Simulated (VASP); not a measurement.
```yaml
crystal:
  lattice:
    - [0.00000, 2.67382, 2.67382]
    - [2.67382, 0.00000, 2.67382]
    - [2.67382, 2.67382, 0.00000]
  atoms:
    - { symbol: Cu, position: [0.00000, 0.00000, 0.00000] }
    - { symbol: Cl, position: [0.25000, 0.25000, 0.25000] }
```

Computed with r2SCAN meta-GGA, VASP's PBE PAW potentials (set 64) (plane waves; VASP 6.6.1). Run with 400 eV cut-off, 19×19×19 Γ-centred mesh, Gaussian smearing of 0.010 eV, potentials Cu Cl.

Give the direction-averaged independent-particle dielectric function (no local fields, no excitons; a broadening of 0.1 eV leaves a tail below the gap, and fine structure carries the noise of the k-mesh).

```json
[
 {"ħω (eV)": "0.00", "ε₁": "4.66", "ε₂": "0.00"},
 {"ħω (eV)": "0.20", "ε₁": "4.67", "ε₂": "0.01"},
 {"ħω (eV)": "0.40", "ε₁": "4.70", "ε₂": "0.02"},
 {"ħω (eV)": "0.60", "ε₁": "4.76", "ε₂": "0.04"},
 {"ħω (eV)": "0.90", "ε₁": "4.94", "ε₂": "0.18"},
 {"ħω (eV)": "1.10", "ε₁": "4.97", "ε₂": "0.49"},
 {"ħω (eV)": "1.30", "ε₁": "4.81", "ε₂": "0.52"},
 {"ħω (eV)": "1.50", "ε₁": "4.68", "ε₂": "0.69"},
 {"ħω (eV)": "1.80", "ε₁": "4.67", "ε₂": "0.61"},
 {"ħω (eV)": "2.00", "ε₁": "4.60", "ε₂": "0.63"},
 {"ħω (eV)": "2.20", "ε₁": "4.66", "ε₂": "0.64"},
 {"ħω (eV)": "2.50", "ε₁": "4.71", "ε₂": "0.63"},
 {"ħω (eV)": "2.70", "ε₁": "4.71", "ε₂": "0.66"},
 {"ħω (eV)": "2.90", "ε₁": "4.79", "ε₂": "0.66"},
 {"ħω (eV)": "3.10", "ε₁": "4.84", "ε₂": "0.68"},
 {"ħω (eV)": "3.40", "ε₁": "4.97", "ε₂": "0.81"},
 {"ħω (eV)": "3.60", "ε₁": "5.12", "ε₂": "0.86"},
 {"ħω (eV)": "3.80", "ε₁": "5.16", "ε₂": "1.10"},
 {"ħω (eV)": "4.10", "ε₁": "5.14", "ε₂": "1.28"},
 {"ħω (eV)": "4.30", "ε₁": "5.22", "ε₂": "1.36"},
 {"ħω (eV)": "4.50", "ε₁": "5.42", "ε₂": "1.42"},
 {"ħω (eV)": "4.70", "ε₁": "5.74", "ε₂": "1.77"},
 {"ħω (eV)": "5.00", "ε₁": "5.52", "ε₂": "2.67"},
 {"ħω (eV)": "5.20", "ε₁": "5.08", "ε₂": "2.71"},
 {"ħω (eV)": "5.40", "ε₁": "4.87", "ε₂": "2.67"},
 {"ħω (eV)": "5.70", "ε₁": "4.83", "ε₂": "2.38"},
 {"ħω (eV)": "5.90", "ε₁": "5.39", "ε₂": "2.44"},
 {"ħω (eV)": "6.10", "ε₁": "5.58", "ε₂": "3.24"},
 {"ħω (eV)": "6.30", "ε₁": "5.44", "ε₂": "3.81"},
 {"ħω (eV)": "6.60", "ε₁": "4.23", "ε₂": "4.69"},
 {"ħω (eV)": "6.80", "ε₁": "3.41", "ε₂": "4.63"},
 {"ħω (eV)": "7.00", "ε₁": "3.25", "ε₂": "3.84"},
 {"ħω (eV)": "7.30", "ε₁": "3.48", "ε₂": "3.37"},
 {"ħω (eV)": "7.50", "ε₁": "3.74", "ε₂": "3.50"},
 {"ħω (eV)": "7.70", "ε₁": "3.87", "ε₂": "3.71"},
 {"ħω (eV)": "7.90", "ε₁": "4.08", "ε₂": "4.28"},
 {"ħω (eV)": "8.20", "ε₁": "3.17", "ε₂": "4.70"},
 {"ħω (eV)": "8.40", "ε₁": "2.84", "ε₂": "4.53"},
 {"ħω (eV)": "8.60", "ε₁": "2.79", "ε₂": "4.51"},
 {"ħω (eV)": "8.90", "ε₁": "2.69", "ε₂": "4.91"}
]
```
ε₂ peaks at 6.6 eV (height 4.7); ε₁(0) averages 4.66, so the electronic refractive index below the gap tends to √4.66 = 2.16.

The structure comes from a measured CuCl entry (F-43m) of the Crystallography Open Database, whose conditions weren't checked. It was relaxed first.
